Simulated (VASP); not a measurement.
OSZICAR of a VASP run on CaCl2 (space group P4_2/mnm):

File OSZICAR:
```
       N       E                     dE             d eps       ncg     rms          rms(c)
DAV:   1     0.372377129184E+03    0.37238E+03   -0.19893E+04   512   0.130E+03
DAV:   2    -0.313994205919E+02   -0.40378E+03   -0.39304E+03   680   0.355E+02
DAV:   3    -0.638005962310E+02   -0.32401E+02   -0.32289E+02   716   0.968E+01
DAV:   4    -0.654100440958E+02   -0.16094E+01   -0.16073E+01   844   0.197E+01
DAV:   5    -0.654661792401E+02   -0.56135E-01   -0.56110E-01   720   0.281E+00    0.632E+00
DAV:   6    -0.587532448351E+02    0.67129E+01   -0.44464E+00   776   0.155E+01    0.625E+00
DAV:   7    -0.528207186024E+02    0.59325E+01   -0.14319E+00   556   0.793E+00    0.244E+00
DAV:   8    -0.531570017488E+02   -0.33628E+00   -0.93372E-01   576   0.484E+00    0.741E-01
DAV:   9    -0.539557589171E+02   -0.79876E+00   -0.62752E-01   520   0.637E+00    0.129E+00
DAV:  10    -0.538002198805E+02    0.15554E+00   -0.39247E-02   744   0.168E+00    0.136E+00
DAV:  11    -0.537955406661E+02    0.46792E-02   -0.11258E-03   792   0.174E-01    0.137E+00
DAV:  12    -0.537838050384E+02    0.11736E-01   -0.44522E-04   576   0.210E-01    0.137E+00
DAV:  13    -0.544042923595E+02   -0.62049E+00   -0.22284E-01   528   0.414E+00    0.169E+00
DAV:  14    -0.545118649738E+02   -0.10757E+00   -0.10657E-01   516   0.328E+00    0.122E+00
DAV:  15    -0.544771843071E+02    0.34681E-01   -0.55935E-03   712   0.671E-01    0.143E+00
DAV:  16    -0.544849107417E+02   -0.77264E-02   -0.18595E-03   576   0.335E-01    0.167E+00
DAV:  17    -0.544947838432E+02   -0.98731E-02   -0.28490E-02   560   0.104E+00    0.458E-01
DAV:  18    -0.545068073708E+02   -0.12024E-01   -0.10471E-02   688   0.632E-01    0.468E-01
DAV:  19    -0.545051254281E+02    0.16819E-02   -0.14689E-03   784   0.231E-01    0.672E-01
DAV:  20    -0.545144149291E+02   -0.92895E-02   -0.31168E-03   544   0.486E-01    0.620E-01
DAV:  21    -0.545171373324E+02   -0.27224E-02   -0.15542E-03   532   0.365E-01    0.552E-01
DAV:  22    -0.545169017229E+02    0.23561E-03   -0.98227E-04   564   0.239E-01    0.405E-01
DAV:  23    -0.545167430197E+02    0.15870E-03   -0.45875E-04   580   0.144E-01    0.262E-01
DAV:  24    -0.545167598409E+02   -0.16821E-04   -0.77920E-04   584   0.169E-01    0.931E-02
DAV:  25    -0.545167849188E+02   -0.25078E-04   -0.12971E-04   768   0.601E-02    0.416E-02
DAV:  26    -0.545168345187E+02   -0.49600E-04   -0.28814E-05   572   0.418E-02    0.144E-02
DAV:  27    -0.545168529756E+02   -0.18457E-04   -0.10053E-05   608   0.177E-02    0.189E-02
DAV:  28    -0.545168677174E+02   -0.14742E-04   -0.44668E-06   492   0.206E-02    0.130E-02
DAV:  29    -0.545168675241E+02    0.19326E-06   -0.79246E-07   360   0.723E-03
   1 F= -.54516868E+02 E0= -.54516868E+02  d E =-.545169E+02
       N       E                     dE             d eps       ncg     rms          rms(c)
DAV:   1    -0.547509851874E+02   -0.23412E+00   -0.68118E+00   520   0.191E+01    0.292E+00
DAV:   2    -0.545753702865E+02    0.17561E+00   -0.45883E-01   616   0.419E+00    0.125E+00
DAV:   3    -0.545282261901E+02    0.47144E-01   -0.13124E-01   592   0.224E+00    0.516E-01
DAV:   4    -0.545298091196E+02   -0.15829E-02   -0.35384E-02   816   0.139E+00    0.210E-01
DAV:   5    -0.545354252695E+02   -0.56161E-02   -0.62234E-03   536   0.684E-01    0.152E-01
DAV:   6    -0.545346279031E+02    0.79737E-03   -0.41740E-03   800   0.528E-01    0.513E-02
DAV:   7    -0.545352462939E+02   -0.61839E-03   -0.39966E-03   512   0.543E-01    0.292E-02
DAV:   8    -0.545357845156E+02   -0.53822E-03   -0.49931E-04   536   0.194E-01    0.706E-03
DAV:   9    -0.545358078177E+02   -0.23302E-04   -0.37427E-05   616   0.432E-02    0.420E-03
DAV:  10    -0.545358262216E+02   -0.18404E-04   -0.21117E-05   556   0.360E-02    0.133E-03
DAV:  11    -0.545358279830E+02   -0.17614E-05   -0.12555E-06   384   0.999E-03    0.117E-03
DAV:  12    -0.545358286874E+02   -0.70441E-06   -0.59216E-07   348   0.737E-03
   2 F= -.54535829E+02 E0= -.54535829E+02  d E =-.189612E-01
```

### Question
Which electronic solver shows in the log?

### Answer
It is blocked Davidson (ALGO = Normal, or the opening steps of other solvers). The INCAR had ALGO = Normal.

### Question
Can the final energy be trusted as converged?

### Answer
Self-consistency was reached. It stopped with EDIFF = 1E-6, NELM = 100, NSW = 60 and EDIFFG = -0.02 after 2 ionic steps (r2SCAN meta-GGA, plane waves, VASP's PBE PAW potentials (set 64)). Energy and stress use the plane-wave basis of the starting cell.

The structure comes from a computed database's CaCl2 entry (P4_2/mnm); how it stands against other phases isn't given here. This run relaxes it. Symmetry was kept, so distortions that lower it aren't found. The start is the result of an earlier pass.
